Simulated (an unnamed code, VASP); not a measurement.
# Te2Mo: VASP beside the unnamed code

Aim: how closely do two programs agree when they are given the same cell, functional and k mesh? The cell is taken from a series of runs on this material, whose earlier steps may have relaxed, scaled, displaced or heated it; both programs get it as it stands.

Program: the unnamed code. Level of theory: plane waves, with VASP 6.6.1 beside it; PBEsol. Results are calculated unless marked as measured.

## Step 1: The structure

The cell holds 3 atoms: 1 Mo and 2 Te. Its edges and angles: a = 3.430 Å, b = 3.507 Å, c = 30.424 Å, α = 90.0°, β = 90.0°, γ = 119.3°. Vacuum lies along c.

Coordinates:

```xyz
3
Lattice="3.4296 0.0000 0.0000 -1.7148 3.0592 0.0000 0.0000 0.0000 30.4240" Properties=species:S:1:pos:R:3
Mo    0.0000    0.0000   10.0000
Te    0.0000    2.0213   11.8408
Te    1.7148    1.0380    8.1592
```

## Step 2: VASP: zone-centre phonons, PBEsol

Second derivatives magnify differences that forces hide, and they need a tight electronic threshold.

Lines of VASP's logs that name or quote its potential files are left out.

Input file INCAR:

```
SYSTEM = Te2Mo
PREC = Accurate
ENCUT = 500
EDIFF = 1E-08
NELM = 120
ISMEAR = 1
SIGMA = 0.2
LREAL = .FALSE.
ALGO = Normal
GGA = PS
NBANDS = 19
LASPH = .TRUE.
LORBIT = 11
LWAVE = .FALSE.
LCHARG = .FALSE.
ISIF = 2
IBRION = 8
GGA_COMPAT = .FALSE.
NELMDL = -8
KPAR = 2
```

Input file POSCAR:

```
Te2Mo
1.0
    3.4296028271      0.0000000000      0.0000000000
   -1.7148014135      3.0592268683      0.0000000000
    0.0000000000      0.0000000000     30.4240000000
Mo Te
1 2
Direct
    0.0000000000      0.0000000000      0.3286878780
    0.3303543774      0.6607087548      0.3891924559
    0.6696456226      0.3392912452      0.2681833001
```

Input file KPOINTS:

```
Automatic mesh
0
Gamma
15 15 1
0 0 0
```

PAW data sets: Mo_sv and Te (PBE family, release 64).

On the command line:

```
mpirun -np 2 vasp_std
```

Numbers of over 12 decimals in the logs are rounded to 6 here.

What it wrote:

```text
[banner, memory and clock lines left out]
running    2 mpi-ranks, on    1 nodes
 distrk:  each k-point on    1 cores,    2 groups
 distr:  one band on    1 cores,    1 groups

 POSCAR found type information on POSCAR MoTe
 POSCAR found :  2 types and       3 ions
|                                                                             |
|               ----> ADVICE to this user running VASP <----                  |
|                                                                             |
|     You enforced a specific xc type in the INCAR file but a different       |
|     [... a line on the potential file left out ...]
|     I HOPE YOU KNOW WHAT YOU ARE DOING!                                     |
|                                                                             |

 LDA part: xc-table for (Slater+PW92), standard interpolation
 POSCAR, INCAR and KPOINTS ok, starting setup
 FFT: planning ... GRIDC
 FFT: planning ... GRID_SOFT
 FFT: planning ... GRID
 WAVECAR not read
 entering main loop
       N       E                     dE             d eps       ncg     rms          rms(c)
DAV:   1     0.128784980913E+03    0.12878E+03   -0.11995E+04  3456   0.968E+02
DAV:   2    -0.908398887577E+01   -0.13787E+03   -0.13555E+03  3461   0.191E+02
DAV:   3    -0.196149698466E+02   -0.10531E+02   -0.10411E+02  3491   0.465E+01
DAV:   4    -0.198367685628E+02   -0.22180E+00   -0.22090E+00  3585   0.687E+00
DAV:   5    -0.198393461330E+02   -0.25776E-02   -0.25769E-02  3333   0.814E-01
DAV:   6    -0.198394113254E+02   -0.65192E-04   -0.65190E-04  3653   0.107E-01
DAV:   7    -0.198394121937E+02   -0.86833E-06   -0.86808E-06  3305   0.124E-02
DAV:   8    -0.198394122219E+02   -0.28200E-07   -0.27766E-07  3685   0.168E-03    0.159E+01
DAV:   9    -0.193840268075E+02    0.45539E+00   -0.47645E+00  2501   0.123E+01    0.614E+00
DAV:  10    -0.194247808580E+02   -0.40754E-01   -0.57545E+00  2605   0.108E+01    0.470E+00
DAV:  11    -0.190869141425E+02    0.33787E+00   -0.18202E+00  2552   0.651E+00    0.146E+00
DAV:  12    -0.190913961428E+02   -0.44820E-02   -0.11350E-01  2950   0.179E+00    0.889E-01
DAV:  13    -0.190839286182E+02    0.74675E-02   -0.43762E-02  2690   0.119E+00    0.187E-01
DAV:  14    -0.190839107335E+02    0.17885E-04   -0.12863E-03  3087   0.212E-01    0.116E-01
[...]
DAV:  24    -0.190845958442E+02   -0.51906E-05   -0.15105E-07  2862   0.116E-03    0.155E-03
DAV:  25    -0.190845983228E+02   -0.24786E-05   -0.26257E-08  2536   0.445E-04    0.702E-04
DAV:  26    -0.190845998130E+02   -0.14902E-05   -0.13105E-08  2251   0.319E-04    0.349E-04
DAV:  27    -0.190846005829E+02   -0.76991E-06   -0.84470E-09  2502   0.418E-04    0.409E-04
DAV:  28    -0.190846007554E+02   -0.17249E-06    0.15786E-09  2155   0.111E-04    0.193E-04
DAV:  29    -0.190846008207E+02   -0.65307E-07    0.21414E-09  1929   0.107E-04    0.433E-05
DAV:  30    -0.190846008375E+02   -0.16786E-07    0.25628E-09  1812   0.500E-05    0.304E-05
DAV:  31    -0.190846008448E+02   -0.72400E-08    0.26669E-09  1688   0.200E-05
   1 F= -.19084601E+02 E0= -.19085596E+02  d E =0.298525E-02
 Linear response reoptimize wavefunctions to high precision
DAV:   1    -0.190846008466E+02   -0.17994E-08    0.26938E-09  1977   0.101E-05
DAV:   2    -0.190846008466E+02   -0.43656E-10    0.26991E-09  1536   0.361E-06
DAV:   3    -0.190846008466E+02    0.25466E-10    0.26963E-09  1522   0.184E-06
 Linear response DOF=           6
 Linear response progress:
  Degree of freedom:   1/  6
       N       E                     dE             d eps       ncg     rms          rms(c)
RMM:   1    -0.778696827677E+00   -0.77870E+00    0.42053E+00  2617   0.212E+01
RMM:   2    -0.576851256842E+00    0.20185E+00   -0.30837E-01  3689   0.382E+00    0.114E-01
RMM:   3    -0.577583852344E+00   -0.73260E-03   -0.58618E-03  4777   0.514E-01    0.579E-02
RMM:   4    -0.576969997953E+00    0.61385E-03   -0.46582E-04  5333   0.135E-01    0.239E-02
RMM:   5    -0.576783747898E+00    0.18625E-03   -0.75728E-05  5438   0.448E-02    0.464E-03
RMM:   6    -0.576827716793E+00   -0.43969E-04   -0.12968E-05  5207   0.156E-02    0.236E-03
RMM:   7    -0.576838407462E+00   -0.10691E-04   -0.25492E-06  5279   0.677E-03    0.121E-03
RMM:   8    -0.576853964282E+00   -0.15557E-04   -0.11765E-06  4997   0.354E-03    0.604E-04
RMM:   9    -0.576856641595E+00   -0.26773E-05   -0.57170E-07  5285   0.167E-03    0.663E-05
RMM:  10    -0.576856638535E+00    0.30596E-08    0.15426E-07  5873   0.842E-04    0.862E-05
RMM:  11    -0.576857393856E+00   -0.75532E-06   -0.32546E-07  5370   0.470E-04    0.389E-05
RMM:  12    -0.576858049090E+00   -0.65523E-06   -0.24913E-08  5430   0.293E-04    0.132E-05
RMM:  13    -0.576858360411E+00   -0.31132E-06   -0.25602E-08  5727   0.165E-04    0.407E-06
RMM:  14    -0.576858550693E+00   -0.19028E-06    0.28458E-08  5692   0.960E-05    0.266E-06
RMM:  15    -0.576858496348E+00    0.54345E-07    0.41191E-09  5074   0.558E-05    0.286E-06
RMM:  16    -0.576858485037E+00    0.11311E-07    0.98217E-09  5132   0.333E-05    0.457E-06
RMM:  17    -0.576858507743E+00   -0.22706E-07    0.33803E-09  4624   0.212E-05    0.443E-06
RMM:  18    -0.576858546574E+00   -0.38831E-07   -0.88193E-10  5111   0.153E-05    0.354E-06
RMM:  19    -0.576858558098E+00   -0.11524E-07    0.21233E-09  4520   0.943E-06    0.334E-06
[...]
RMM:  16    -0.581483287604E+00   -0.71061E-07    0.16298E-08  5389   0.360E-05    0.129E-06
RMM:  17    -0.581483339092E+00   -0.51488E-07    0.10283E-08  5368   0.242E-05    0.215E-06
RMM:  18    -0.581483326616E+00    0.12476E-07   -0.58867E-09  4635   0.140E-05    0.132E-06
RMM:  19    -0.581483309960E+00    0.16655E-07    0.40014E-09  4017   0.959E-06    0.521E-07
RMM:  20    -0.581483323791E+00   -0.13831E-07    0.86108E-10  3815   0.689E-06    0.218E-07
RMM:  21    -0.581483321569E+00    0.22228E-08    0.42562E-10  3155   0.443E-06    0.205E-07
 first order change of Fermi-energy   0.21255E-02
 force on displaced ion       1 direction 2 :  -0.000  -7.567   0.330
 Linear response progress:
  Degree of freedom:   3/  6
       N       E                     dE             d eps       ncg     rms          rms(c)
RMM:   1    -0.918519137118E+00   -0.91852E+00    0.47726E+00  2506   0.219E+01
RMM:   2    -0.722114281451E+00    0.19640E+00   -0.31997E-01  3710   0.384E+00    0.143E-01
RMM:   3    -0.722218166237E+00   -0.10388E-03   -0.54901E-03  4727   0.527E-01    0.786E-02
RMM:   4    -0.721476536085E+00    0.74163E-03   -0.49316E-04  5430   0.145E-01    0.459E-02
RMM:   5    -0.721148063546E+00    0.32847E-03   -0.81394E-05  5115   0.511E-02    0.164E-02
RMM:   6    -0.721143235340E+00    0.48282E-05   -0.22821E-05  5404   0.197E-02    0.491E-03
RMM:   7    -0.721168671445E+00   -0.25436E-04   -0.52104E-06  4834   0.937E-03    0.436E-03
RMM:   8    -0.721173888105E+00   -0.52167E-05   -0.92048E-07  5278   0.374E-03    0.337E-03
RMM:   9    -0.721173925117E+00   -0.37012E-07   -0.50806E-08  5885   0.165E-03    0.358E-03
RMM:  10    -0.721168838935E+00    0.50862E-05   -0.89718E-08  5543   0.132E-03    0.374E-03
 first order change of Fermi-energy   0.21204E-02
 force on displaced ion       1 direction 3 :   0.000   0.330 -16.679
 Linear response progress:
  Degree of freedom:   4/  6
       N       E                     dE             d eps       ncg     rms          rms(c)
RMM:   1    -0.394480417489E-01   -0.39448E-01   -0.12704E-02 10585   0.917E-01
RMM:   2    -0.360680519448E-01    0.33800E-02   -0.40275E-03  7346   0.300E-01    0.690E-02
RMM:   3    -0.361263144888E-01   -0.58263E-04   -0.27611E-04  7310   0.737E-02    0.393E-02
RMM:   4    -0.361316860146E-01   -0.53715E-05   -0.22691E-05  7620   0.233E-02    0.244E-02
RMM:   5    -0.361408607097E-01   -0.91747E-05   -0.69971E-06  7168   0.155E-02    0.261E-03
RMM:   6    -0.361347875812E-01    0.60731E-05   -0.46973E-07  7835   0.403E-03    0.835E-04
RMM:   7    -0.361318899882E-01    0.28976E-05   -0.45315E-08  7615   0.107E-03    0.596E-04
RMM:   8    -0.361314283999E-01    0.46159E-06    0.42202E-10  7310   0.459E-04    0.456E-04
RMM:   9    -0.361311549284E-01    0.27347E-06    0.14740E-09  7424   0.225E-04    0.730E-05
RMM:  10    -0.361311417795E-01    0.13149E-07   -0.13783E-10  8334   0.672E-05    0.348E-05
RMM:  11    -0.361311368840E-01    0.48955E-08   -0.31911E-09  7449   0.202E-05    0.334E-06
 first order change of Fermi-energy  -0.23198E-03
 force on displaced ion       2 direction 1 :  -5.069   0.003  -0.001
 Linear response progress:
  Degree of freedom:   5/  6
       N       E                     dE             d eps       ncg     rms          rms(c)
RMM:   1    -0.404426744225E-01   -0.40443E-01   -0.11170E-02  6030   0.928E-01
RMM:   2    -0.369846074222E-01    0.34581E-02   -0.41166E-03  4154   0.301E-01    0.701E-02
RMM:   3    -0.370443678774E-01   -0.59760E-04   -0.28160E-04  4122   0.760E-02    0.406E-02
RMM:   4    -0.370518656167E-01   -0.74977E-05   -0.20763E-05  4234   0.250E-02    0.251E-02
RMM:   5    -0.370651262691E-01   -0.13261E-04   -0.13872E-05  3858   0.203E-02    0.114E-02
RMM:   6    -0.370621900514E-01    0.29362E-05   -0.19470E-06  3849   0.120E-02    0.200E-03
RMM:   7    -0.370565373342E-01    0.56527E-05   -0.18934E-07  4433   0.356E-03    0.733E-04
RMM:   8    -0.370548261588E-01    0.17112E-05   -0.24129E-08  4334   0.721E-04    0.538E-04
RMM:   9    -0.370545916848E-01    0.23447E-06    0.33546E-09  4316   0.261E-04    0.179E-04
RMM:  10    -0.370544246147E-01    0.16707E-06    0.13851E-08  4561   0.100E-04    0.301E-05
RMM:  11    -0.370543975884E-01    0.27026E-07    0.74126E-09  4432   0.241E-05    0.133E-05
RMM:  12    -0.370543921251E-01    0.54632E-08    0.34867E-09  4194   0.135E-05    0.416E-06
 first order change of Fermi-energy   0.39809E-01
 force on displaced ion       2 direction 2 :  -0.000  -4.827   0.168
 Linear response progress:
  Degree of freedom:   6/  6
       N       E                     dE             d eps       ncg     rms          rms(c)
RMM:   1    -0.922164552725E-01   -0.92216E-01    0.19924E-02  5991   0.111E+00
RMM:   2    -0.874727764044E-01    0.47437E-02   -0.63293E-03  4188   0.366E-01    0.189E-01
RMM:   3    -0.874269185382E-01    0.45858E-04   -0.10429E-03  3815   0.175E-01    0.175E-01
RMM:   4    -0.873613862853E-01    0.65532E-04   -0.21221E-04  3809   0.837E-02    0.110E-01
RMM:   5    -0.874098095118E-01   -0.48423E-04   -0.11237E-04  3806   0.605E-02    0.937E-02
RMM:   6    -0.873899047509E-01    0.19905E-04   -0.90595E-05  3796   0.573E-02    0.886E-03
RMM:   7    -0.873913098507E-01   -0.14051E-05   -0.85373E-06  4353   0.151E-02    0.836E-03
RMM:   8    -0.873902264506E-01    0.10834E-05   -0.54794E-07  4157   0.358E-03    0.484E-03
RMM:   9    -0.873909454590E-01   -0.71901E-06   -0.88316E-08  4425   0.125E-03    0.262E-03
RMM:  10    -0.873925462731E-01   -0.16008E-05   -0.55300E-08  3970   0.139E-03    0.508E-04
RMM:  11    -0.873929226369E-01   -0.37636E-06   -0.70794E-09  4053   0.351E-04    0.353E-04
RMM:  12    -0.873946474991E-01   -0.17249E-05   -0.11102E-08  4117   0.426E-04    0.334E-04
RMM:  13    -0.873959067452E-01   -0.12592E-05   -0.63725E-08  4477   0.234E-04    0.236E-04
RMM:  14    -0.873964716576E-01   -0.56491E-06   -0.22133E-08  4319   0.177E-04    0.275E-04
RMM:  15    -0.873965387231E-01   -0.67066E-07   -0.33017E-09  4594   0.849E-05    0.245E-05
RMM:  16    -0.873966175285E-01   -0.78805E-07   -0.81493E-08  4598   0.894E-05    0.860E-05
RMM:  17    -0.873966419716E-01   -0.24443E-07   -0.69680E-08  4456   0.371E-05    0.280E-05
RMM:  18    -0.873966528880E-01   -0.10916E-07    0.64235E-09  4569   0.299E-05    0.124E-05
RMM:  19    -0.873966457912E-01    0.70968E-08   -0.66344E-09  4504   0.223E-05    0.141E-05
 first order change of Fermi-energy  -0.19608E+00
 force on displaced ion       2 direction 3 :   0.000   0.167 -10.182
 Linear response finished
```

OUTCAR, selected parts (step 2):

```text
ion  position               nearest neighbor table
   1  0.000  0.000  0.329-   3 2.72   2 2.72   3 2.72   2 2.72   3 2.73   2 2.73
   2  0.330  0.661  0.389-   1 2.72   1 2.72   1 2.73
   3  0.670  0.339  0.268-   1 2.72   1 2.72   1 2.73

  LATTYP: Found a base centered orthorhombic cell.
 ALAT       =     3.4296028271
 B/A-ratio  =     1.7840123318
 C/A-ratio  =     8.8709980525

 Subroutine GETGRP returns: Found  4 space group operations
 (whereof  2 operations were pure point group operations)

The static configuration has the point symmetry C_1h.
 The point group associated with its full space group is C_2h.

 Found     64 irreducible k-points:

   k-points           NKPTS =     64   k-points in BZ     NKDIM =     64   number of bands    NBANDS=     19

   dimension x,y,z NGX =    28 NGY =   28 NGZ =  224
   dimension x,y,z NGXF=    56 NGYF=   56 NGZF=  448

   ENCUT  =  500.0 eV  36.75 Ry    6.06 a.u.   6.25  6.39 55.47*2*pi/ulx,y,z

   NELECT =      26.0000    total number of electrons

 k-points in reciprocal lattice and weights: Automatic mesh
   0.00000000  0.00000000  0.00000000       0.004
   0.06666667  0.00000000  0.00000000       0.018
   0.13333333  0.00000000  0.00000000       0.018
   0.20000000 -0.00000000  0.00000000       0.018
   0.26666667  0.00000000  0.00000000       0.018
   0.33333333  0.00000000  0.00000000       0.018
   0.40000000  0.00000000  0.00000000       0.018
   0.46666667 -0.00000000  0.00000000       0.018
   0.00000000  0.06666667  0.00000000       0.009
[...]
0.00000000  0.46666667  0.00000000       0.009
   0.06666667  0.46666667  0.00000000       0.009

 average (electrostatic) potential at core
       1 -83.0910       2 -95.8516       3 -95.8516

  Total        0.0897167     -1.6576863      0.0906955     -0.0000000     -0.0008453     -0.0000000
  in kB        0.4503105     -8.3203404      0.4552235     -0.0000000     -0.0042425     -0.0000000
  external PRESSURE =      -2.4716021 kB  Pullay stress =       0.0000000 kB

  energy-cutoff  :      500.00
  volume of cell :      319.21
      direct lattice vectors                 reciprocal lattice vectors
     3.429602827  0.000000000  0.000000000     0.291578953  0.163439987  0.000000000
    -1.714801414  3.059226868  0.000000000     0.000000000  0.326879974  0.000000000
     0.000000000  0.000000000 30.424000000     0.000000000  0.000000000  0.032868788

 POSITION                                       TOTAL-FORCE (eV/Angst)
 -----------------------------------------------------------------------------------
      0.00000      0.00000     10.00000         0.000000      0.000000      0.000000
      0.00000      2.02126     11.84079        -0.000000     -0.000544      0.026913
      1.71480      1.03797      8.15921         0.000000      0.000544     -0.026913
 -----------------------------------------------------------------------------------
    total drift:                               -0.000000      0.000001      0.000038

 Eigenvectors and eigenvalues of the dynamical matrix
 ----------------------------------------------------

   1 f  =    7.627738 THz    47.926494 2PiTHz  254.433964 cm-1    31.545777 meV
             X         Y         Z           dx          dy          dz
      0.000000  0.000000 10.000000     0.000000    0.031271   -0.854290
      0.000000  2.021258 11.840791    -0.000000   -0.013727    0.366629
      1.714801  1.037969  8.159209    -0.000000   -0.013727    0.366629

   2 f  =    5.379424 THz    33.799919 2PiTHz  179.438274 cm-1    22.247501 meV
             X         Y         Z           dx          dy          dz
      0.000000  0.000000 10.000000     0.852794    0.000000    0.000000
      0.000000  2.021258 11.840791    -0.369284   -0.000000   -0.000000
      1.714801  1.037969  8.159209    -0.369284   -0.000000   -0.000000

   3 f  =    5.146655 THz    32.337385 2PiTHz  171.673920 cm-1    21.284844 meV
             X         Y         Z           dx          dy          dz
      0.000000  0.000000 10.000000    -0.000000    0.851806    0.031623
      0.000000  2.021258 11.840791     0.000000   -0.369508   -0.013318
      1.714801  1.037969  8.159209     0.000000   -0.369508   -0.013318

   4 f  =    4.833324 THz    30.368668 2PiTHz  161.222322 cm-1    19.989011 meV
             X         Y         Z           dx          dy          dz
      0.000000  0.000000 10.000000     0.000000   -0.000000    0.000000
      0.000000  2.021258 11.840791    -0.000000   -0.018510    0.706864
      1.714801  1.037969  8.159209     0.000000    0.018510   -0.706864

   5 f  =    3.394843 THz    21.330425 2PiTHz  113.239760 cm-1    14.039935 meV
             X         Y         Z           dx          dy          dz
      0.000000  0.000000 10.000000     0.000000   -0.000000    0.000000
      0.000000  2.021258 11.840791    -0.707107   -0.000000   -0.000000
      1.714801  1.037969  8.159209     0.707107    0.000000    0.000000

   6 f  =    3.350692 THz    21.053022 2PiTHz  111.767070 cm-1    13.857344 meV
             X         Y         Z           dx          dy          dz
      0.000000  0.000000 10.000000    -0.000000    0.000000   -0.000000
      0.000000  2.021258 11.840791    -0.000000    0.706864    0.018510
      1.714801  1.037969  8.159209     0.000000   -0.706864   -0.018510

   7 f/i=    0.001365 THz     0.008577 2PiTHz    0.045533 cm-1     0.005645 meV
             X         Y         Z           dx          dy          dz
      0.000000  0.000000 10.000000    -0.000000   -0.522469    0.022062
      0.000000  2.021258 11.840791    -0.000000   -0.602182    0.025440
      1.714801  1.037969  8.159209    -0.000000   -0.602182    0.025440

   8 f/i=    0.002913 THz     0.018300 2PiTHz    0.097154 cm-1     0.012046 meV
             X         Y         Z           dx          dy          dz
      0.000000  0.000000 10.000000     0.522247   -0.000000    0.000000
      0.000000  2.021258 11.840791     0.603017   -0.000000    0.000000
      1.714801  1.037969  8.159209     0.603017   -0.000000    0.000000

   9 f/i=    0.034627 THz     0.217565 2PiTHz    1.155019 cm-1     0.143204 meV
             X         Y         Z           dx          dy          dz
      0.000000  0.000000 10.000000    -0.000000   -0.021809   -0.518365
      0.000000  2.021258 11.840791    -0.000000   -0.025550   -0.603952
      1.714801  1.037969  8.159209    -0.000000   -0.025550   -0.603952

 ELASTIC MODULI CONTR FROM IONIC RELAXATION (kBar)
 Direction    XX          YY          ZZ          XY          YZ          ZX
 --------------------------------------------------------------------------------
 XX         -98.8819    -60.5495   -179.0310     -0.0000     67.8457      0.0000
 YY         -60.5495   -104.7259   -187.7026     -0.0000    -60.1049     -0.0000
 ZZ        -179.0310   -187.7026   -414.2519     -0.0000      5.5233      0.0000
 XY          -0.0000     -0.0000     -0.0000    -22.7973     -0.0000     61.3243
 YZ          67.8457    -60.1049      5.5233     -0.0000   -199.2901     -0.0000
 ZX           0.0000     -0.0000      0.0000     61.3243     -0.0000   -164.9607
 --------------------------------------------------------------------------------
```

This run has no spin polarisation, so a moment on Mo, if there is one, isn't seen.

(Continued in part 2 of 2.)

[Lines on the potential files, build, host, timing and source positions are cut from VASP's logs without a mark.]

[Logs are printed without paths, hosts, clocks, repeated set-up lines and the standing remarks that a program may print on its own settings, such as how far it seeks lower states.]

[Hosts, paths, dates, database ids (printed as entryN), source tags and the programs' standing remarks are cut or masked in the printed files.]

[VASP runs that did not converge can be left out without a line of their own.]
